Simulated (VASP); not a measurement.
Here is the system:

```
CELL_PARAMETERS angstrom
      4.86379     0.00000     0.00000
      0.00000     4.86379     0.00000
      0.00000     0.00000     4.86379
ATOMIC_POSITIONS crystal
  Si 0.49857 0.49665 0.50405
  Si 0.99591 0.00052 0.00219
  Mo 0.99472 0.50354 0.25243
  Mo 0.00059 0.50426 0.74597
  Mo 0.25217 0.99161 0.49421
  Mo 0.74893 0.99949 0.49358
  Mo 0.50641 0.24911 0.00856
  Mo 0.50270 0.75481 0.99902
```

Method: PBE GGA, VASP's PBE PAW potentials (set 64) (plane waves; VASP). Run with EDIFF = 1E-03, 300 eV cut-off, 5×5×5 Γ-centred mesh shifted by (0.5, 0.5, 0.5), Gaussian smearing of 0.050 eV, potentials Si Mo_sv.

The ions are relaxed. Which structure does the run end with?

```
CELL_PARAMETERS angstrom
      4.86379     0.00000     0.00000
      0.00000     4.86379     0.00000
      0.00000     0.00000     4.86379
ATOMIC_POSITIONS crystal
  Si 0.50004 0.49972 0.50011
  Si 0.00005 0.00013 0.99978
  Mo 0.99990 0.49996 0.24985
  Mo 0.99977 0.50014 0.74986
  Mo 0.25011 0.99981 0.50004
  Mo 0.75011 0.99974 0.49983
  Mo 0.50002 0.25030 0.00017
  Mo 0.50000 0.75021 0.00036
```
Space group Pm-3n (223), at a tolerance of 0.03 Å.

How much energy does the relaxation gain?

The energy (σ→0) changes by -12.0 meV/atom, in 16 ionic steps.

The structure comes from a computed database's SiMo3 entry; how it stands against other phases isn't given here. In the starting cell atoms are displaced from their ideal sites. This run relaxes the ions in a fixed cell. The run is one of a series of settings (EDIFF = 1E-03, EDIFFG = -0.03, IBRION = 2, NSW = 50 against the base run), some of them coarse on purpose.
